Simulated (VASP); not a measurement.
# Results of a VASP single-point calculation on CaCl₂ (strained fluorite)

POSCAR

```
Ca Cl
 1.0000000000000000
    -0.0527686867000000    3.3503928068000000    3.3503928068000000
     3.3503928068000000   -0.0527686867000000    3.3503928068000000
     3.2976241201000001    3.2976241201000001    0.0000000000000000
 Ca  Cl
   1   2
Cartesian
 -0.0000000000000000  0.0000000000000000  0.0000000000000000
  1.6488120600500000  1.6488120600500000  1.6863648618058571
  4.9464361801500001  4.9464361801500001  5.0144207517941419
```

The gap between bands v and c is 6.29 eV. The least direct gap is 6.29 eV.

Band v is the last that the valence electrons fill when counted band by band, and c is the next. Levels in eV from the top of v:

| point | v−1 | v | c | c+1 |
| --- | --- | --- | --- | --- |
| Γ | -0.56 | -0.53 | 6.54 | 6.95 |
| X | -0.51 | 0.00 | 6.30 | 7.89 |
| K | -0.85 | -0.15 | 6.87 | 7.97 |
| L | -1.62 | -1.57 | 7.46 | 7.55 |
| W | -0.39 | -0.14 | 7.16 | 7.69 |

Question: Which of these levels of theory gave these results?
A. PBE with spin–orbit coupling
B. PBE0
C. r²SCAN
D. PBEsol
E. LDA
F. PBE
G. HSE06

Answer: G.

The INCAR was:

```
NELM = 120
SIGMA = 0.01
LHFCALC = .TRUE.
PRECFOCK = Fast
EDIFF = 1E-7
NBANDS = 19
ISIF = 2
LREAL = .FALSE.
NSW = 0
AEXX = 0.25
ISTART = 1
PREC = Accurate
HFSCREEN = 0.2079
ISMEAR = 0
ENCUT = 520
LASPH = .TRUE.
LCHARG = .FALSE.
LWAVE = .FALSE.
ALGO = Normal
GGA = PE
IBRION = -1
```

Timing: the HSE06 single point behind this (3 atoms in its input) took 30 min (wall time) on one MPI rank of Intel Xeon Platinum 8488C. Command: `mpirun -np 1 vasp_std`. The host was shared with other jobs.
